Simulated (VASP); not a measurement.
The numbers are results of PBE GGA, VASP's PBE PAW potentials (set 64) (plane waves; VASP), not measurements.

Input for VASP

KPOINTS:
```
Automatic mesh
0
Gamma
7 7 7
0 0 0
```

### INCAR
```
GGA  =  PE   ! PBE
LASPH  =  .TRUE.
ALGO  =  Normal
EDIFF  =  1E-6   ! SCF stop (eV)
ISIF  =  2   ! forces and stress, cell fixed
LWAVE  =  .FALSE.
LREAL  =  .FALSE.
ENCUT  =  400
LMAXMIX  =  4
SIGMA  =  0.05
LCHARG  =  .FALSE.
NELM  =  100   ! most electronic steps
NELECT  =  19.98
SYSTEM  =  Al3Sc
PREC  =  Accurate
ISMEAR  =  0   ! Gaussian
```

### POSCAR
```
Al3Sc
1
    4.1380510000     0.0000000000     0.0000000000
    0.0000000000     4.0999910000     0.0000000000
    0.0000000000     0.0000000000     4.1803850000
Sc Al
1 3
Direct
  0.0000000000   0.0000000000   0.0000000000
  0.0000000000   0.5000000000   0.5000000000
  0.5000000000   0.0000000000   0.5000000000
  0.5206350000   0.5000000000   0.0000000000
```

POTCAR, in this order: Sc_sv Al (PBE.64 set). Program: vasp_std.

The cell is charged, with a uniform compensating background.

Problem. Predict the energy per atom (σ→0), pressure, largest force, band gap (on the k-mesh).

Solution. 
```json
{
  "energy per atom (σ→0)": "-4.849 eV/atom",
  "band gap (on the k-mesh)": "none (metal, semimetal or under 0.01 eV)",
  "pressure": "-2.36 GPa",
  "largest_force": "0.01969 Ry/bohr"
}
```

**OSZICAR**
```
...
DAV:   7    -0.194214449162E+02    0.48363E-01   -0.10803E-01  2382   0.298E+00    0.171E+00
DAV:   8    -0.193973334753E+02    0.24111E-01   -0.42686E-02  2868   0.192E+00    0.247E-01
DAV:   9    -0.193970152894E+02    0.31819E-03   -0.36953E-03  2432   0.724E-01    0.111E-01
DAV:  10    -0.193969332926E+02    0.81997E-04   -0.34869E-04  3018   0.221E-01    0.642E-02
DAV:  11    -0.193969370949E+02   -0.38023E-05   -0.55523E-05  2754   0.709E-02    0.328E-02
DAV:  12    -0.193969282765E+02    0.88184E-05   -0.70480E-05  2984   0.101E-01    0.717E-03
DAV:  13    -0.193969278561E+02    0.42040E-06   -0.50572E-06  2094   0.239E-02
   1 F= -.19396928E+02 E0= -.19395617E+02  d E =-.262269E-02
```

The compound is Al3Sc in the L1_2 structure. The cell was not relaxed at this level, atoms are displaced from their ideal sites. The run is one of a series of settings (ISMEAR = 0, NELECT = 19.98, SIGMA = 0.05 against the base run), some of them coarse on purpose.
